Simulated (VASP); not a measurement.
# From one sheet to two: 1T-BiTeI monolayer, part 4 of 5

Aim: relax 1T-BiTeI monolayer, place its levels against the vacuum, then find how two sheets stack and bind.

VASP 6.6.1, plane waves and PAW; the level of theory is named at each step.

So far. Step 6 (The slab in a field, field 0.1): Energy at zero smearing: -10.46567 eV.

### 8. A rigid stacking

This step: PBE with D3(BJ); plane waves and PAW (Bi, Te, I) (VASP 6.6.1).

System of this step: bilayer of 1T-BiTeI monolayer. The cell holds 6 atoms: 2 Bi, 2 Te and 2 I. Its edges and angles: a = 4.337 Å, b = 4.337 Å, c = 27.740 Å, α = 90.0°, β = 90.0°, γ = 120.0°. upper sheet same orientation, shifted by (0.00, 0.00). Vacuum lies along c.

Two rigid sheets are set at a typed distance in several high-symmetry stackings, to find where to start. The upper sheet is shifted or turned in the plane and never flipped over.

File INCAR:

```
SYSTEM = BiTeI
PREC = Normal
ENCUT = 350
EDIFF = 1E-05
NELM = 120
ISMEAR = 0
SIGMA = 0.03
LREAL = .FALSE.
ALGO = Fast
GGA = PE
IVDW = 12
NBANDS = 24
LORBIT = 11
LWAVE = .FALSE.
LCHARG = .FALSE.
KPAR = 4
IDIPOL = 3
LDIPOL = .TRUE.
DIPOL = 0.5 0.5 0.498
```

File POSCAR:

```
BiTeI
1.0
    4.3368914681      0.0000000000      0.0000000000
   -2.1684457341      3.7558581848      0.0000000000
    0.0000000000      0.0000000000     27.7403050900
Bi Te I
2 2 2
Direct
    0.0000000000      0.0000000000      0.3690695900
    0.0000000000      0.0000000000      0.6185316100
    0.3333333300      0.6666666700      0.3064133600
    0.3333333300      0.6666666700      0.5558753800
    0.6666666700      0.3333333300      0.4441246200
    0.6666666700      0.3333333300      0.6935866400
```

File KPOINTS:

```
Automatic mesh
0
Gamma
9 9 1
0 0 0
```

PAW data sets: Bi, Te and I (PBE family, release 64).

The run is started by

```console
mpirun -np 4 vasp_std
```

Output:

```text
[banner, memory and clock lines left out]
running    4 mpi-ranks, on    1 nodes
 distrk:  each k-point on    1 cores,    4 groups
 distr:  one band on    1 cores,    1 groups

 POSCAR found type information on POSCAR BiTeI
 POSCAR found :  3 types and       6 ions
 LDA part: xc-table for (Slater+PW92), standard interpolation
 POSCAR, INCAR and KPOINTS ok, starting setup
 FFT: planning ... GRIDC
 FFT: planning ... GRID_SOFT
 FFT: planning ... GRID
 WAVECAR not read
 entering main loop
       N       E                     dE             d eps       ncg     rms          rms(c)
DAV:   1     0.215869880267E+03    0.21587E+03   -0.93839E+03   576   0.799E+02
DAV:   2     0.653260490042E+01   -0.20934E+03   -0.20431E+03   912   0.160E+02
DAV:   3    -0.185995133344E+02   -0.25132E+02   -0.25013E+02   744   0.626E+01
DAV:   4    -0.196384241569E+02   -0.10389E+01   -0.10373E+01   752   0.146E+01
DAV:   5    -0.196577801222E+02   -0.19356E-01   -0.19353E-01   800   0.259E+00    0.778E+00
RMM:   6    -0.192389326576E+02    0.41885E+00   -0.66128E-01   576   0.262E+00    0.506E+00
RMM:   7    -0.192710659694E+02   -0.32133E-01   -0.31681E-01   613   0.201E+00    0.118E+00
RMM:   8    -0.192496499196E+02    0.21416E-01   -0.83869E-02   581   0.107E+00    0.548E-01
RMM:   9    -0.192335331232E+02    0.16117E-01   -0.12720E-02   597   0.518E-01    0.246E-01
RMM:  10    -0.192338196034E+02   -0.28648E-03   -0.21626E-03   700   0.224E-01    0.100E-01
RMM:  11    -0.192336585983E+02    0.16101E-03   -0.36041E-04   678   0.997E-02    0.337E-02
RMM:  12    -0.192336590014E+02   -0.40315E-06   -0.10781E-04   620   0.526E-02    0.238E-02
RMM:  13    -0.192336659013E+02   -0.68999E-05   -0.25255E-05   483   0.272E-02
   1 F= -.21203537E+02 E0= -.21203537E+02  d E =-.782151E-16
```

The job ended after 9.8 s (4 MPI ranks of AMD EPYC 7R43, shared host; peak memory 0.95 GiB).

Parts of OUTCAR (step 8):

```text
   k-points           NKPTS =     12   k-points in BZ     NKDIM =     12   number of bands    NBANDS=     24

   ENCUT  =  350.0 eV  25.72 Ry    5.07 a.u.   6.62  6.62 42.32*2*pi/ulx,y,z

   NELECT =      36.0000    total number of electrons

 dipolmoment           0.000000      0.000000      0.066880 electrons x Angstroem

 E-fermi :  -0.5647

 k-point     1 :       0.0000    0.0000    0.0000
  band No.  band energies     occupation
    ...
     14      -1.5714      2.00000
     15      -1.5714      2.00000
     16      -1.1698      2.00000
     17      -1.1698      2.00000
     18      -0.9098      2.00000
     19       0.5286      0.00000
     20       0.9013      0.00000
     21       1.0880      0.00000
     22       1.0880      0.00000
     23       1.4926      0.00000
    ...

 Edisp (eV)   -1.96987

  Total      -0.01116    -0.01116    -0.13823     0.00000     0.00000    -0.00000
  in kB      -0.03955    -0.03955    -0.49014     0.00000     0.00000    -0.00000
  external pressure =       -0.19 kB  Pullay stress =        0.00 kB

 POSITION                                       TOTAL-FORCE (eV/Angst)
 -----------------------------------------------------------------------------------
      0.00000      0.00000     10.23810         0.000000      0.000000     -0.016387
      0.00000      0.00000     17.15826         0.000000      0.000000     -0.010053
     -0.00000      2.50391      8.50000        -0.000000      0.000000      0.024550
     -0.00000      2.50391     15.42015         0.000000     -0.000000      0.001121
      2.16845      1.25195     12.32015        -0.000000      0.000000      0.004290
      2.16845      1.25195     19.24030        -0.000000     -0.000000     -0.003521
 -----------------------------------------------------------------------------------
    total drift:                               -0.000010      0.000006     -0.003965

  FREE ENERGIE OF THE ION-ELECTRON SYSTEM (eV)
  ---------------------------------------------------
  free  energy   TOTEN  =       -21.2035372113 eV

  energy  without entropy=      -21.2035372113  energy(sigma->0) =      -21.20353721

 vacuum level on the upper side and lower side of the slab         4.815         4.083

[... 1 part as in an earlier step ...]

[... 14 further parts left out ...]
```

Numbers from this step:

- electronic cycles: 13
- electrons: 36
- free energy (TOTEN): -21.20 eV
- Fermi energy: -0.5647 eV
- dipole moment: 0, 0, 0.06688 e·Å
- gap on the k-mesh: 1.259 eV
- least direct gap on the k-mesh: 1.438 eV

Energy at zero smearing: -21.20354 eV.

### 9. A rigid stacking

INCAR is that of step 8.

File POSCAR:

```
BiTeI
1.0
    4.3368914681      0.0000000000      0.0000000000
   -2.1684457341      3.7558581848      0.0000000000
    0.0000000000      0.0000000000     27.7403050900
Bi Te I
2 2 2
Direct
    0.0000000000      0.0000000000      0.3690695900
    0.3333333300      0.6666666700      0.6185316100
    0.3333333300      0.6666666700      0.3064133600
    0.6666666700      0.3333333300      0.5558753800
    0.6666666700      0.3333333300      0.4441246200
    0.0000000000      1.0000000000      0.6935866400
```

KPOINTS is that of step 8.

The run is started by

```console
mpirun -np 4 vasp_std
```

Output:

```text
[... set-up lines as in an earlier step ...]
 entering main loop
       N       E                     dE             d eps       ncg     rms          rms(c)
DAV:   1     0.218316560503E+03    0.21832E+03   -0.93762E+03   576   0.799E+02
DAV:   2     0.806780325253E+01   -0.21025E+03   -0.20568E+03   904   0.160E+02
DAV:   3    -0.180714429497E+02   -0.26139E+02   -0.26026E+02   720   0.633E+01
DAV:   4    -0.191795848060E+02   -0.11081E+01   -0.11063E+01   776   0.151E+01
[...]
RMM:  13    -0.188150727532E+02   -0.14412E-04   -0.35502E-05   527   0.321E-02    0.935E-03
RMM:  14    -0.188150872065E+02   -0.14453E-04   -0.10123E-05   374   0.185E-02    0.341E-03
RMM:  15    -0.188150946309E+02   -0.74244E-05   -0.36537E-06   309   0.111E-02
   1 F= -.20771919E+02 E0= -.20771919E+02  d E =-.709301E-12
```

Wall time 10 s (4 MPI ranks); peak memory 0.96 GiB; 39 s of CPU time.

OUTCAR, selected parts (step 9):

```text
 Edisp (eV)   -1.95682

  Total      -0.18036    -0.18036     4.75755     0.00000     0.00000     0.00000
  in kB      -0.63953    -0.63953    16.86922     0.00000     0.00000     0.00000
  external pressure =        5.20 kB  Pullay stress =        0.00 kB

 POSITION                                       TOTAL-FORCE (eV/Angst)
 -----------------------------------------------------------------------------------
      0.00000      0.00000     10.23810        -0.000000     -0.000000     -0.270755
     -0.00000      2.50391     17.15826        -0.000000     -0.000000      0.230182
     -0.00000      2.50391      8.50000        -0.000000      0.000000      0.013561
      2.16845      1.25195     15.42015         0.000000     -0.000000      0.983543
      2.16845      1.25195     12.32015        -0.000000     -0.000000     -0.971816
      0.00000      0.00000     19.24030        -0.000000     -0.000000      0.015286
 -----------------------------------------------------------------------------------
    total drift:                               -0.000008      0.000004      0.002147

  FREE ENERGIE OF THE ION-ELECTRON SYSTEM (eV)
  ---------------------------------------------------
  free  energy   TOTEN  =       -20.7719194884 eV

  energy  without entropy=      -20.7719194884  energy(sigma->0) =      -20.77191949

[... 2 parts as in an earlier step ...]

[... 1 further part left out ...]
[key lines of the parts left out:]
E-fermi :  -0.2031
```

Energy at zero smearing: -20.77192 eV.

### 10. A rigid stacking

INCAR is that of step 9.

File POSCAR:

```
BiTeI
1.0
    4.3368914681      0.0000000000      0.0000000000
   -2.1684457341      3.7558581848      0.0000000000
    0.0000000000      0.0000000000     27.7403050900
Bi Te I
2 2 2
Direct
    0.0000000000      0.0000000000      0.3690695900
    0.6666666700      0.3333333300      0.6185316100
    0.3333333300      0.6666666700      0.3064133600
    1.0000000000      0.0000000000      0.5558753800
    0.6666666700      0.3333333300      0.4441246200
    0.3333333300      0.6666666700      0.6935866400
```

KPOINTS is that of step 9.

The run is started by

```console
mpirun -np 4 vasp_std
```

Output:

```text
[... set-up lines as in an earlier step ...]
 entering main loop
       N       E                     dE             d eps       ncg     rms          rms(c)
DAV:   1     0.216893436503E+03    0.21689E+03   -0.93702E+03   576   0.799E+02
DAV:   2     0.704376184375E+01   -0.20985E+03   -0.20537E+03   896   0.159E+02
DAV:   3    -0.185322287873E+02   -0.25576E+02   -0.25464E+02   736   0.628E+01
DAV:   4    -0.196226750568E+02   -0.10904E+01   -0.10888E+01   760   0.149E+01
[...]
RMM:  10    -0.192190051003E+02   -0.28257E-03   -0.21039E-03   711   0.223E-01    0.973E-02
RMM:  11    -0.192188532765E+02    0.15182E-03   -0.34780E-04   673   0.981E-02    0.344E-02
RMM:  12    -0.192188545325E+02   -0.12559E-05   -0.99458E-05   620   0.513E-02
   1 F= -.21188266E+02 E0= -.21188266E+02  d E =-.101819E-14
```

Wall time 9.4 s (4 MPI ranks); peak memory 0.93 GiB; 36 s of CPU time.

Parts of OUTCAR (step 10):

```text
 Edisp (eV)   -1.96941

  Total      -0.01492    -0.01492     0.12501     0.00000     0.00000     0.00000
  in kB      -0.05292    -0.05292     0.44325     0.00000     0.00000     0.00000
  external pressure =        0.11 kB  Pullay stress =        0.00 kB

 POSITION                                       TOTAL-FORCE (eV/Angst)
 -----------------------------------------------------------------------------------
      0.00000      0.00000     10.23810        -0.000000      0.000000     -0.018072
      2.16845      1.25195     17.15826        -0.000000     -0.000000      0.007950
     -0.00000      2.50391      8.50000         0.000000      0.000000      0.020165
      0.00000      0.00000     15.42015        -0.000000     -0.000000      0.036281
      2.16845      1.25195     12.32015         0.000000      0.000000     -0.043386
     -0.00000      2.50391     19.24030        -0.000000      0.000000     -0.002940
 -----------------------------------------------------------------------------------
    total drift:                                0.000002     -0.000001     -0.007095

  FREE ENERGIE OF THE ION-ELECTRON SYSTEM (eV)
  ---------------------------------------------------
  free  energy   TOTEN  =       -21.1882660518 eV

  energy  without entropy=      -21.1882660518  energy(sigma->0) =      -21.18826605

[... 2 parts as in an earlier step ...]

[... 1 further part left out ...]
[key lines of the parts left out:]
E-fermi :  -0.5622
```

Energy at zero smearing: -21.18827 eV.

### 11. A rigid stacking

INCAR is that of step 10.

POSCAR, as its differences from that of step 10:

```diff
@@ -9,5 +9,5 @@
     0.0000000000      0.0000000000      0.3690695900
-    0.6666666700      0.3333333300      0.6185316100
+    0.0000000000      0.0000000000      0.6185316100
     0.3333333300      0.6666666700      0.3064133600
-    1.0000000000      0.0000000000      0.5558753800
+    0.6666666700      0.3333333300      0.5558753800
     0.6666666700      0.3333333300      0.4441246200
```

KPOINTS is that of step 10.

The run is started by

```console
mpirun -np 4 vasp_std
```

Output:

```text
[... set-up lines as in an earlier step ...]
 entering main loop
       N       E                     dE             d eps       ncg     rms          rms(c)
DAV:   1     0.218218777222E+03    0.21822E+03   -0.93737E+03   576   0.799E+02
DAV:   2     0.786723638773E+01   -0.21035E+03   -0.20537E+03   896   0.160E+02
DAV:   3    -0.180736664436E+02   -0.25941E+02   -0.25833E+02   720   0.630E+01
DAV:   4    -0.191706193166E+02   -0.10970E+01   -0.10952E+01   784   0.150E+01
[...]
RMM:  13    -0.188072955861E+02   -0.14048E-04   -0.36702E-05   522   0.323E-02    0.102E-02
RMM:  14    -0.188073111119E+02   -0.15526E-04   -0.11374E-05   385   0.191E-02    0.366E-03
RMM:  15    -0.188073185223E+02   -0.74104E-05   -0.37959E-06   308   0.113E-02
   1 F= -.20764177E+02 E0= -.20764177E+02  d E =-.273538E-12
```

Wall time 11 s (4 MPI ranks); peak memory 0.95 GiB.

From OUTCAR (step 11):

```text
 Edisp (eV)   -1.95686

  Total      -0.10996    -0.10996     4.75212     0.00000     0.00000     0.00000
  in kB      -0.38988    -0.38988    16.84995     0.00000     0.00000     0.00000
  external pressure =        5.36 kB  Pullay stress =        0.00 kB

 POSITION                                       TOTAL-FORCE (eV/Angst)
 -----------------------------------------------------------------------------------
      0.00000      0.00000     10.23810         0.000000     -0.000000     -0.321175
      0.00000      0.00000     17.15826         0.000000     -0.000000      0.241509
     -0.00000      2.50391      8.50000        -0.000000      0.000000      0.056159
      2.16845      1.25195     15.42015         0.000000     -0.000000      0.998816
      2.16845      1.25195     12.32015        -0.000000      0.000000     -0.983799
     -0.00000      2.50391     19.24030        -0.000000     -0.000000      0.008489
 -----------------------------------------------------------------------------------
    total drift:                               -0.000001      0.000000      0.001316

  FREE ENERGIE OF THE ION-ELECTRON SYSTEM (eV)
  ---------------------------------------------------
  free  energy   TOTEN  =       -20.7641769678 eV

  energy  without entropy=      -20.7641769678  energy(sigma->0) =      -20.76417697

[... 2 parts as in an earlier step ...]

[... 1 further part left out ...]
[key lines of the parts left out:]
E-fermi :  -0.1998
```

Energy at zero smearing: -20.76418 eV.

### 12. A rigid stacking

INCAR is that of step 11.

File POSCAR:

```
BiTeI
1.0
    4.3368914681      0.0000000000      0.0000000000
   -2.1684457341      3.7558581848      0.0000000000
    0.0000000000      0.0000000000     27.7403050900
Bi Te I
2 2 2
Direct
    0.0000000000      0.0000000000      0.3690695900
    0.3333333300      0.6666666700      0.6185316100
    0.3333333300      0.6666666700      0.3064133600
    0.0000000000      1.0000000000      0.5558753800
    0.6666666700      0.3333333300      0.4441246200
    0.6666666700      0.3333333300      0.6935866400
```

KPOINTS is that of step 11.

The run is started by

```console
mpirun -np 4 vasp_std
```

Output:

```text
[... set-up lines as in an earlier step ...]
 entering main loop
       N       E                     dE             d eps       ncg     rms          rms(c)
DAV:   1     0.216043458602E+03    0.21604E+03   -0.93835E+03   576   0.798E+02
DAV:   2     0.708280979118E+01   -0.20896E+03   -0.20438E+03   872   0.160E+02
DAV:   3    -0.185430150457E+02   -0.25626E+02   -0.25510E+02   752   0.628E+01
DAV:   4    -0.196371817055E+02   -0.10942E+01   -0.10920E+01   784   0.149E+01
[...]
RMM:  11    -0.192304304376E+02    0.15379E-03   -0.35488E-04   668   0.987E-02    0.342E-02
RMM:  12    -0.192304302197E+02    0.21790E-06   -0.10505E-04   613   0.521E-02    0.234E-02
RMM:  13    -0.192304361805E+02   -0.59608E-05   -0.24137E-05   468   0.267E-02
   1 F= -.21200255E+02 E0= -.21200255E+02  d E =-.176046E-18
```

Run time: 9.8 s. Hardware: 4 MPI ranks; peak memory 0.96 GiB.

OUTCAR, selected parts (step 12):

```text
 Edisp (eV)   -1.96982

  Total      -0.03356    -0.03356    -0.06188     0.00000    -0.00000     0.00000
  in kB      -0.11898    -0.11898    -0.21943     0.00000    -0.00000     0.00000
  external pressure =       -0.15 kB  Pullay stress =        0.00 kB

 POSITION                                       TOTAL-FORCE (eV/Angst)
 -----------------------------------------------------------------------------------
      0.00000      0.00000     10.23810        -0.000000     -0.000000     -0.000773
     -0.00000      2.50391     17.15826         0.000000      0.000000     -0.010125
     -0.00000      2.50391      8.50000        -0.000000      0.000000      0.007555
      0.00000      0.00000     15.42015        -0.000000      0.000000      0.011407
      2.16845      1.25195     12.32015         0.000000     -0.000000     -0.005626
      2.16845      1.25195     19.24030         0.000000      0.000000     -0.002438
 -----------------------------------------------------------------------------------
    total drift:                               -0.000012      0.000007     -0.003270

  FREE ENERGIE OF THE ION-ELECTRON SYSTEM (eV)
  ---------------------------------------------------
  free  energy   TOTEN  =       -21.2002546162 eV

  energy  without entropy=      -21.2002546162  energy(sigma->0) =      -21.20025462

[... 2 parts as in an earlier step ...]

[... 1 further part left out ...]
[key lines of the parts left out:]
E-fermi :  -0.5270
```

Energy at zero smearing: -21.20025 eV.

### 13. A rigid stacking

INCAR is that of step 12.

File POSCAR:

```
BiTeI
1.0
    4.3368914681      0.0000000000      0.0000000000
   -2.1684457341      3.7558581848      0.0000000000
    0.0000000000      0.0000000000     27.7403050900
Bi Te I
2 2 2
Direct
    0.0000000000      0.0000000000      0.3690695900
    0.6666666700      0.3333333300      0.6185316100
    0.3333333300      0.6666666700      0.3064133600
    0.3333333300      0.6666666700      0.5558753800
    0.6666666700      0.3333333300      0.4441246200
    1.0000000000      0.0000000000      0.6935866400
```

KPOINTS is that of step 12.

The run is started by

```console
mpirun -np 4 vasp_std
```

Output:

```text
[... set-up lines as in an earlier step ...]
 entering main loop
       N       E                     dE             d eps       ncg     rms          rms(c)
DAV:   1     0.216651185976E+03    0.21665E+03   -0.93719E+03   576   0.799E+02
DAV:   2     0.643352103786E+01   -0.21022E+03   -0.20536E+03   920   0.159E+02
DAV:   3    -0.186374121070E+02   -0.25071E+02   -0.24957E+02   744   0.621E+01
DAV:   4    -0.196314922617E+02   -0.99408E+00   -0.99192E+00   760   0.143E+01
[...]
RMM:  11    -0.192262770052E+02    0.14726E-03   -0.36383E-04   671   0.998E-02    0.352E-02
RMM:  12    -0.192262773820E+02   -0.37682E-06   -0.10324E-04   619   0.522E-02    0.238E-02
RMM:  13    -0.192262846782E+02   -0.72961E-05   -0.25886E-05   481   0.273E-02
   1 F= -.21195715E+02 E0= -.21195715E+02  d E =-.166887E-16
```

Wall time 9.8 s (4 MPI ranks); peak memory 0.95 GiB.

From OUTCAR (step 13):

```text
 Edisp (eV)   -1.96943

  Total      -0.06375    -0.06375     0.03626     0.00000    -0.00000    -0.00000
  in kB      -0.22603    -0.22603     0.12857     0.00000    -0.00000    -0.00000
  external pressure =       -0.11 kB  Pullay stress =        0.00 kB

 POSITION                                       TOTAL-FORCE (eV/Angst)
 -----------------------------------------------------------------------------------
      0.00000      0.00000     10.23810         0.000000      0.000000     -0.004114
      2.16845      1.25195     17.15826         0.000000      0.000000      0.004015
     -0.00000      2.50391      8.50000         0.000000      0.000000      0.010321
     -0.00000      2.50391     15.42015         0.000000     -0.000000      0.018317
      2.16845      1.25195     12.32015        -0.000000      0.000000     -0.028168
      0.00000      0.00000     19.24030         0.000000      0.000000     -0.000372
 -----------------------------------------------------------------------------------
    total drift:                               -0.000003      0.000002     -0.003810

  FREE ENERGIE OF THE ION-ELECTRON SYSTEM (eV)
  ---------------------------------------------------
  free  energy   TOTEN  =       -21.1957154839 eV

  energy  without entropy=      -21.1957154839  energy(sigma->0) =      -21.19571548

[... 2 parts as in an earlier step ...]

[... 1 further part left out ...]
[key lines of the parts left out:]
E-fermi :  -0.5686
```

Energy at zero smearing: -21.19572 eV.

(Continued in part 5 of 5.)

[Lines on the potential files, build, host, timing and source positions are cut from VASP's logs without a mark.]

[Logs are printed without paths, hosts, clocks, repeated set-up lines and the standing remarks that a program may print on its own settings, such as how far it seeks lower states.]

[Hosts, paths, dates, database ids (printed as entryN), source tags and the programs' standing remarks are cut or masked in the printed files.]

[Runs that stopped without an error message from VASP are left out.]

[In band tables of VASP the shares of atoms and orbitals are scaled to a sum of 1 inside the atoms' spheres.]

[VASP counts the dipole in electrons times Å, so a positive number points the physical dipole along −c.]
